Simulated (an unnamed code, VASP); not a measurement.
# CsHgS: VASP beside the unnamed code

Contents of INCAR:

```
SYSTEM = CsHgS
PREC     = Accurate       ! precision mode
ENCUT    = 600            ! plane-wave cutoff, eV
EDIFF    = 1E-7           ! SCF threshold, eV
ISMEAR   = 0              ! smearing method
SIGMA    = 0.1            ! smearing width, eV
LREAL    = .FALSE.        ! projectors in reciprocal space
LASPH    = .TRUE.         ! aspherical terms in the spheres
NELM     = 80             ! most SCF steps
ALGO     = Normal         ! electronic algorithm
ISIF     = 3              ! what is computed and relaxed
LWAVE    = .FALSE.        ! write WAVECAR
LCHARG   = .FALSE.        ! write CHGCAR
GGA      = PE             ! functional
IBRION   = 2              ! ionic algorithm
NSW      = 90             ! ionic steps
EDIFFG   = -0.04          ! ionic threshold
```

File KPOINTS:

```
Automatic mesh
0
G
  4 4 4
  0 0 0
```

File POSCAR:

```
CsHgS
1.0
    4.2890126700      0.0000000000      0.0000000000
    0.0000000000      4.2890126700      0.0000000000
    0.0000000000      0.0000000000      5.7724542900
Cs Hg S
1 1 1
Direct
    0.0000000000      0.0000000000      0.5000000000
    0.5000000000      0.5000000000      0.5000000000
    0.5000000000      0.5000000000      0.0000000000
```

Input for the unnamed code:

```yaml
crystal:
  lattice:
    - [4.28901267, 0.0, 0.0]
    - [0.0, 4.28901267, 0.0]
    - [0.0, 0.0, 5.77245429]
  atoms:
    - { symbol: Cs, position: [0.0, 0.0, 0.5] }
    - { symbol: Hg, position: [0.5, 0.5, 0.5] }
    - { symbol: S, position: [0.5, 0.5, 0.0] }
basis:
  ecutwfc: 420
kpoints:
  mp_grid: { grid: [4, 4, 4] }
hamiltonian:
  xc: pbe
scf:
  occupations: { method: gaussian, width: 0.1 }
  lower_state_search: "off"
output:
  forces: true
  stress: true
  eigenvalues: true
relax:
  adjacent_minimum: "off"
  f_tol: 0.04
  max_steps: 70
  cell: { stress_tol: 0.4 }
```

Alike in both runs: task relaxation of cell and atoms; functional PBE; k mesh 4 × 4 × 4; occupations gaussian, width 0.1 eV; no spin polarisation.

|  | VASP | unnamed code |
| --- | --- | --- |
| version | VASP 6.6.1 | unnamed code |
| potentials or method | VASP PAW PBE potentials, release 64 (Cs_sv, Hg, S) | scalar-relativistic, plane waves, PAW |
| plane-wave cutoff (eV) | 600 | 420 |
| valence electrons in the cell | 27 | 35 |

```tsv
	VASP	unnamed code	unnamed code less VASP
gap on the k mesh at the Fermi level, each at its own relaxed structure (eV)	none	none	-
relaxed volume (Å³/atom)	48.15	47.81	-0.342
relaxed cell length with the largest relative difference (Å)	5.324	5.310	-0.0143
energy change over the relaxation (meV/atom)	-655	-651	+4.3
```

A gap of «none» marks a metal or a gap that the smearing closes. The two sets of potentials don't hold the same shells in valence.

Caveats: the k mesh is coarse (spacing up to 0.37 Å⁻¹), so the values aren't converged; the volume moved by over 15 %. Spin-orbit coupling is left out, which matters for the levels of Cs, Hg.

How long it took:

|  | VASP | unnamed code |
| --- | --- | --- |
| wall time | not given | 39 s |
| run on | 1 core | 1 thread |
| processor | Intel Xeon Platinum 8259CL (Skylake/Cascade Lake) | AMD EPYC 7R43 (Zen 3) |
| launch command | `mpirun -np 1 vasp_std > vasp.out` | `dft run input.yaml --threads 1 --pin off --max-ram 2048MiB --backend cpu --events-out ev --progress --plain --runs-dir out` |

Each run was timed once on a host shared with other jobs, which can slow it. The unnamed code's time covers its whole relaxation, of 11 steps. The unnamed code was a development build.
